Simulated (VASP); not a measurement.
OSZICAR of a VASP run on FeCo (space group Pm-3m):

**OSZICAR**
```
       N       E                     dE             d eps       ncg     rms          rms(c)
DAV:   1     0.102655532406E+03    0.10266E+03   -0.61863E+03 15672   0.138E+03
DAV:   2    -0.136750280667E+02   -0.11633E+03   -0.10837E+03 14912   0.296E+02
DAV:   3    -0.193977611328E+02   -0.57227E+01   -0.52984E+01 15928   0.933E+01
DAV:   4    -0.194807452810E+02   -0.82984E-01   -0.82861E-01 16516   0.123E+01
DAV:   5    -0.194840938445E+02   -0.33486E-02   -0.33483E-02 22160   0.197E+00    0.169E+01
DAV:   6    -0.175150827671E+02    0.19690E+01   -0.13370E+01 15840   0.785E+01    0.997E+00
DAV:   7    -0.184267617595E+02   -0.91168E+00   -0.34491E+00 16236   0.762E+01    0.169E+01
DAV:   8    -0.173124744625E+02    0.11143E+01   -0.12893E+00 17136   0.545E+01    0.439E+00
DAV:   9    -0.173042619100E+02    0.82126E-02   -0.15468E-01 17076   0.677E+00    0.213E+00
DAV:  10    -0.172882913870E+02    0.15971E-01   -0.17647E-02 19172   0.215E+00    0.739E-01
DAV:  11    -0.172881866679E+02    0.10472E-03   -0.26281E-03 22684   0.964E-01    0.325E-01
DAV:  12    -0.172881331939E+02    0.53474E-04   -0.33379E-04 18224   0.606E-01    0.107E-01
DAV:  13    -0.172881161747E+02    0.17019E-04   -0.60775E-05 26680   0.251E-01    0.502E-02
DAV:  14    -0.172881195348E+02   -0.33600E-05   -0.15911E-05 27032   0.103E-01    0.206E-02
DAV:  15    -0.172881194552E+02    0.79576E-07   -0.15107E-06 13456   0.308E-02
   1 F= -.17288119E+02 E0= -.17286798E+02  d E =-.264231E-02  mag=    -0.0000     0.0000     4.2466
       N       E                     dE             ncg
```

Question: Which electronic solver shows in the log?

Answer: It is blocked Davidson (ALGO = Normal, or the opening steps of other solvers). The INCAR had ALGO = Normal.

Question: How was spin treated?

Answer: With non-collinear spinors: mag has three components.

Question: Can the final energy be trusted as converged?

Answer: Self-consistency was reached. It stopped with EDIFF = 1E-6, NELM = 100 (LDA (Ceperley-Alder, Perdew-Zunger) with spin-orbit coupling, plane waves, VASP's LDA PAW potentials (set 64)). The run has a spin-polarised start.

The structure comes from a computed database's FeCo entry (Pm-3m); how it stands against other phases isn't given here. It was relaxed first, which changed the volume by -8 %.
